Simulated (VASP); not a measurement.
# LiBeZnBTeO3 (an interface model) in VASP: notebook, part 2 of 2

VASP 6.6.1. The steps go on from the part before.

**3. Single point, PBE**

INCAR

```
SYSTEM = LiBeZnBTeO3
ALGO = Normal
EDIFF = 1E-7
ENCUT = 520
GGA = PE
ISIF = 2
ISMEAR = -1
LASPH = .TRUE.
LCHARG = .TRUE.
LELF = .TRUE.
LREAL = Auto
LVHAR = .TRUE.
LWAVE = .FALSE.
NBANDS = 58
NELM = 100
PREC = Accurate
SIGMA = 0.05
```

KPOINTS

```
k-points
0
G
  2 3 2
  0 0 0
```

POSCAR

```
LiBeZnBTeO3
1.0
    7.6818230000      0.1464780000      0.0484040000
    0.0029520000      4.3992970000     -0.0216830000
    0.0488430000     -0.0340460000      7.3460460000
Li Be B O Zn Te
2 2 2 6 2 2
Direct
    0.9066469502      0.1967391453      0.3262868972
    0.5425617419      0.7035592371      0.3815249886
    0.1968354160      0.2196752460      0.2593758053
    0.5993870293      1.0190511856      0.1911777243
    0.1329867553      0.6055013889      0.2103647317
    0.7221572682      0.5088607258      0.0864306222
    0.0610095254      0.8777622707      0.1856452320
    0.7553335091      0.2467643237      0.1809108502
    0.2533708785      0.4161789717      0.1067133046
    0.5901271109      0.7117576068      0.0955690350
    0.4356757650      0.1371323426      0.3125130160
    0.0601864777      0.4545114056      0.3659360293
    0.3116522121      0.1657093950      0.5367748668
    0.8486309858      0.1565923628      0.8779909979
    0.6994796233      0.1823552841      0.5856321071
    0.2235031898      0.1385450621      0.8464482286
```

Potentials or basis: VASP PAW PBE potentials, release 64 (Li_sv, Be, B, O, Zn, Te).

Command:

```bash
$ cat potpaw_PBE.64/Li_sv/POTCAR potpaw_PBE.64/Be/POTCAR potpaw_PBE.64/B/POTCAR potpaw_PBE.64/O/POTCAR potpaw_PBE.64/Zn/POTCAR potpaw_PBE.64/Te/POTCAR > POTCAR
$ mpirun -np 1 vasp_std > vasp.out
```

OUTCAR:

```text
SYSTEM = LiBeZnBTeO3
   EDIFF = 1E-7
   ENCUT = 520
   GGA = PE
   ISIF = 2
   ISMEAR = -1
   LASPH = .TRUE.
   LREAL = Auto
   NELM = 100
   PREC = Accurate

 ion  position               nearest neighbor table
   1  0.907  0.197  0.326-   8 1.60  12 1.68   7 2.08   3 2.28  15 2.47
   2  0.543  0.704  0.382-   4 2.03  10 2.13  11 2.13  15 2.87  15 2.99
   3  0.197  0.220  0.259-   9 1.49  12 1.64   5 1.80  11 1.91   7 1.93  13 2.24   1 2.28
   4  0.599  0.019  0.191-  10 1.52   8 1.58  11 1.61   2 2.03
   5  0.133  0.606  0.210-   7 1.32   9 1.44  12 1.44   3 1.80
[... 698 lines left out ...]
  Total        1.6362170      6.5602615     19.8102194      2.6432209     -8.9401514      4.8542981
  in kB       10.5604935     42.3413271    127.8593817     17.0599112    -57.7016441     31.3306751
  external PRESSURE =      60.2537341 kB  Pullay stress =       0.0000000 kB

 VOLUME and BASIS-vectors are now :
 -----------------------------------------------------------------------------
  energy-cutoff  :      520.00
  volume of cell :      248.24
      direct lattice vectors                 reciprocal lattice vectors
     7.681823000  0.146478000  0.048404000     0.130184637 -0.000091624 -0.000866007
     0.002952000  4.399297000 -0.021683000    -0.004341336  0.227317293  0.001082390
     0.048843000 -0.034046000  7.346046000    -0.000870617  0.000671566  0.136136554

 POSITION                                       TOTAL-FORCE (eV/Angst)
 -----------------------------------------------------------------------------------
      6.98122      0.98721      2.43654         1.338189     -1.713592      1.325447
      4.18857      3.16165      2.81371        -0.567493     -1.105455      0.983766
      1.52537      0.98642      1.91015         0.469312     -3.685485     -0.384168
      4.61378      0.16510      1.43300        -1.660437      1.918449     -0.035838
      1.03364      2.67610      1.53866        -1.162313      0.978054     -0.023901
      5.55321      2.34147      0.65884        -0.495633     -0.618183     -1.089087
[... 8 lines left out ...]
      5.40242      0.88475      4.33198        -0.927448     -0.119087      0.968890
      1.75866      0.61342      6.22586        -1.215005     -0.928284     -0.045595
 -----------------------------------------------------------------------------------
    total drift:                               -0.014206     -0.004358     -0.008462

  FREE ENERGIE OF THE ION-ELECTRON SYSTEM (eV)
  ---------------------------------------------------
  free  energy   TOTEN  =       -81.3782501220 eV

  energy  without entropy=      -81.3401294876  energy(sigma->0) =      -81.35918980
```

Run time: 1.8 min. Hardware: 1 thread of Intel Xeon 6975P-C (Granite Rapids), shared host; peak memory 0.4 GiB.

Results:

| Quantity | Value |
| --- | --- |
| Free energy | -81.3783 eV |
| Largest force | 3.735 eV/Å |
| Band gap on the k mesh | none (metal or under the smearing width) |

Forces on the atoms (eV/Å):
```
Li   1.338 -1.714  1.325
Li  -0.567 -1.105  0.984
Be   0.469 -3.685 -0.384
Be  -1.660  1.918 -0.036
B   -1.162  0.978 -0.024
B   -0.496 -0.618 -1.089
O    1.035  2.798 -0.041
O   -2.203  0.899 -2.183
O   -1.493  3.087  0.759
O    1.545 -0.263  0.981
O   -0.388 -1.333 -0.571
O    3.250 -0.601 -0.825
Zn   0.920  0.129  0.386
Zn   1.556  0.556 -0.206
Te  -0.927 -0.119  0.969
Te  -1.215 -0.928 -0.046
```

Levels at points of the mesh, in eV from the Fermi level:
```csv
k point,band 41,band 42,band 43,band 44,band 45,band 46,band 47,band 48
"(0.00, 0.00, 0.00)",-0.93,-0.59,-0.25,-0.19,0.44,2.13,2.71,3.02
"(0.50, 0.00, 0.00)",-1.09,-0.61,-0.40,-0.04,0.41,2.05,2.79,2.97
"(0.00, 0.00, 0.50)",-1.32,-0.47,-0.19,0.43,0.61,2.35,2.77,3.00
"(0.50, 0.00, 0.50)",-1.21,-0.62,-0.23,0.34,0.59,2.46,2.68,3.08
```

Caveat: the k mesh is coarse (spacing up to 0.48 Å⁻¹), so the values aren't converged; the cutoff is under 1.25 times the usual one of these potentials, so pressure, stress and relaxed cells hold a basis-set (Pulay) error.

**4. Single point, PBE**

INCAR

```
SYSTEM = LiBeZnBTeO3
PREC = Accurate ; ENCUT = 520
EDIFF = 1E-6 ; ISMEAR = -1
SIGMA = 0.05 ; LREAL = Auto
LASPH = .TRUE. ; NELM = 60
ALGO = Fast ; ISIF = 2
LWAVE = .FALSE. ; LCHARG = .TRUE.
GGA = PE ; LELF = .TRUE.
LVHAR = .TRUE. ; NBANDS = 58
```

KPOINTS

```
Automatic mesh
0
G
  2 3 2
  0 0 0
```

POSCAR

```
LiBeZnBTeO3
1.0
    7.6818230000      0.1464780000      0.0484040000
    0.0029520000      4.3992970000     -0.0216830000
    0.0488430000     -0.0340460000      7.3460460000
Li Be B O Zn Te
2 2 2 6 2 2
Direct
    0.9362473233      0.0929056476      0.4163241501
    0.5162973664      0.6742386138      0.4541830609
    0.1485842198      0.1630933049      0.2075194304
    0.5679737785      1.0864137464      0.1867590411
    0.1683281274      0.6341253043      0.2020183353
    0.7097590746      0.5264779501      0.0598295250
    0.0575286715      0.9149604181      0.1933944423
    0.7478373678      0.2876246203      0.1734668207
    0.2768591209      0.4822100633      0.1045954071
    0.6070700558      0.7388027637      0.0815129447
    0.4316272848      0.0865631990      0.3228315563
    0.1259600497      0.3888679078      0.3753097724
    0.3120469767      0.1703611170      0.5360737760
    0.8693197980      0.1606794799      0.8731416136
    0.6856177802      0.1885941505      0.6015567618
    0.2186311923      0.1235053464      0.8309745599
```

Command:

```bash
$ cat potpaw_PBE.64/Li_sv/POTCAR potpaw_PBE.64/Be/POTCAR potpaw_PBE.64/B/POTCAR potpaw_PBE.64/O/POTCAR potpaw_PBE.64/Zn/POTCAR potpaw_PBE.64/Te/POTCAR > POTCAR
$ mpirun -np 1 vasp_std > vasp.out
```

It took 3.2 min on 1 thread of Intel Xeon 6975P-C (Granite Rapids), shared host; peak memory 0.41 GiB.

The run converged. Its results:

```
Free energy            : -81.7057 eV
Largest force          : 8.630 eV/Å
Band gap on the k mesh : none (metal or under the smearing width)
```

Forces on the atoms (eV/Å):
```
Li   0.950  0.116 -0.761
Li   0.082  0.302 -0.321
Be   5.112  6.828  0.982
Be   1.154 -1.220 -0.803
B   -3.027  0.710  3.059
B    1.854 -3.689  1.265
O   -1.479 -8.502  0.043
O   -0.348 -0.389 -1.277
O    0.487 -0.218 -1.322
O   -2.019  4.982 -0.093
O   -0.186 -1.196 -0.319
O   -1.049  1.882 -1.360
Zn  -0.204  0.772 -1.361
Zn   1.074  0.324 -0.020
Te  -1.242  0.286  1.203
Te  -1.157 -0.988  1.086
```

Levels at points of the mesh, in eV from the Fermi level:
```tsv
k point	band 40	band 41	band 42	band 43	band 44	band 45	band 46	band 47	band 48	band 49
(0.00, 0.00, 0.00)	-2.15	-1.31	-1.12	-0.60	-0.13	0.11	2.15	3.07	3.56	3.95
(0.50, 0.00, 0.00)	-1.91	-1.41	-1.03	-0.86	-0.06	0.15	2.21	2.67	3.32	3.55
(0.00, 0.00, 0.50)	-2.07	-1.69	-1.11	-0.60	0.05	0.75	2.39	3.30	3.43	3.93
(0.50, 0.00, 0.50)	-2.11	-1.66	-1.00	-0.68	-0.06	0.68	2.59	2.82	3.51	3.74
```

Caveat: the k mesh is coarse (spacing up to 0.48 Å⁻¹), so the values aren't converged; the cutoff is under 1.25 times the usual one of these potentials, so pressure, stress and relaxed cells hold a basis-set (Pulay) error.

**5. Molecular dynamics, PBE**

INCAR

```
SYSTEM = LiBeZnBTeO3
ALGO = Normal
ANDERSEN_PROB = 0.0
EDIFF = 1E-5
ENCUT = 520
GGA = PE
IBRION = 0
ISIF = 2
ISMEAR = -1
ISYM = 0
LASPH = .True.
LCHARG = .False.
LREAL = Auto
LWAVE = .False.
MDALGO = 1
NELM = 80
NELMIN = 4
NSW = 20
POTIM = 3.0
PREC = Accurate
RANDOM_SEED = 792016 0 0
SIGMA = 0.05
TEBEG = 1200.0
TEEND = 1200.0
```

KPOINTS

```
k-points
0
Gamma
  2 3 2
  0 0 0
```

POSCAR

```
LiBeZnBTeO3
1.0
    7.6818230000      0.1464780000      0.0484040000
    0.0029520000      4.3992970000     -0.0216830000
    0.0488430000     -0.0340460000      7.3460460000
Li Be B O Zn Te
2 2 2 6 2 2
Direct
    0.9014900000      0.1508290000      0.3189290000
    0.5219270000      0.4859540000      0.3944780000
    0.2467850000      0.1446390000      0.1255340000
    0.5459870000      0.9894520000      0.1407200000
    0.0926490000      0.6400180000      0.2199260000
    0.7039560000      0.4961670000      0.0450700000
    0.0748160000      0.9217640000      0.1703780000
    0.7244120000      0.2111100000      0.0954530000
    0.1852560000      0.4600280000      0.1007430000
    0.6133110000      0.6718790000      0.1617730000
    0.4107590000      0.1042300000      0.3145770000
    0.0164000000      0.5341390000      0.3961250000
    0.3340640000      0.1661940000      0.5571750000
    0.8341320000      0.1662290000      0.8769820000
    0.7206880000      0.1637160000      0.5602210000
    0.2212400000      0.1644690000      0.8783630000
```

Command:

```bash
$ cat potpaw_PBE.64/Li_sv/POTCAR potpaw_PBE.64/Be/POTCAR potpaw_PBE.64/B/POTCAR potpaw_PBE.64/O/POTCAR potpaw_PBE.64/Zn/POTCAR potpaw_PBE.64/Te/POTCAR > POTCAR
$ mpirun -np 1 vasp_std > vasp.out
```

Run time: 17 min. Hardware: 1 thread of Intel Xeon 6975P-C (Granite Rapids), shared host; peak memory 0.54 GiB.

Step by step:
| step | potential energy change (eV) | largest force (eV/Å) | pressure (GPa) | volume (Å³) | temperature (K) |
| --- | --- | --- | --- | --- | --- |
| 1 | 0.0000 | 13.1427 | 10.13 | 248.24 | 1164 |
| 2 | -1.2694 | 9.2276 | 7.87 | 248.24 | 1770 |
| 3 | -2.9025 | 4.8200 | 5.45 | 248.24 | 2566 |
| 4 | -3.4273 | 4.8253 | 5.22 | 248.24 | 2832 |
| 5 | -2.8473 | 9.6380 | 6.66 | 248.24 | 2606 |
| 6 | -2.8269 | 5.8125 | 6.75 | 248.24 | 2564 |
| 7 | -2.8480 | 5.8077 | 6.11 | 248.24 | 2573 |
| 8 | -2.6560 | 4.9741 | 5.28 | 248.24 | 2482 |
| 9 | -2.3988 | 4.6503 | 4.42 | 248.24 | 2349 |
| 10 | -2.0067 | 4.9675 | 4.39 | 248.24 | 2150 |
| 11 | -1.6338 | 7.1580 | 5.32 | 248.24 | 1976 |
| 12 | -1.9208 | 8.7320 | 6.03 | 248.24 | 2134 |
| 13 | -2.9048 | 2.8956 | 6.41 | 248.24 | 2571 |
| 14 | -2.9409 | 6.5236 | 8.59 | 248.24 | 2623 |
| 15 | -3.1107 | 11.0715 | 9.72 | 248.24 | 2770 |
| 16 | -4.5205 | 3.5551 | 7.50 | 248.24 | 3393 |
| 17 | -4.7187 | 4.2866 | 6.67 | 248.24 | 3516 |
| 18 | -3.9329 | 7.2602 | 7.78 | 248.24 | 3140 |
| 19 | -3.1212 | 7.2538 | 9.19 | 248.24 | 2734 |
| 20 | -2.8901 | 7.4869 | 10.12 | 248.24 | 2626 |

Caveat: the k mesh is coarse (spacing up to 0.48 Å⁻¹), so the values aren't converged; the cutoff is under 1.25 times the usual one of these potentials, so pressure, stress and relaxed cells hold a basis-set (Pulay) error.
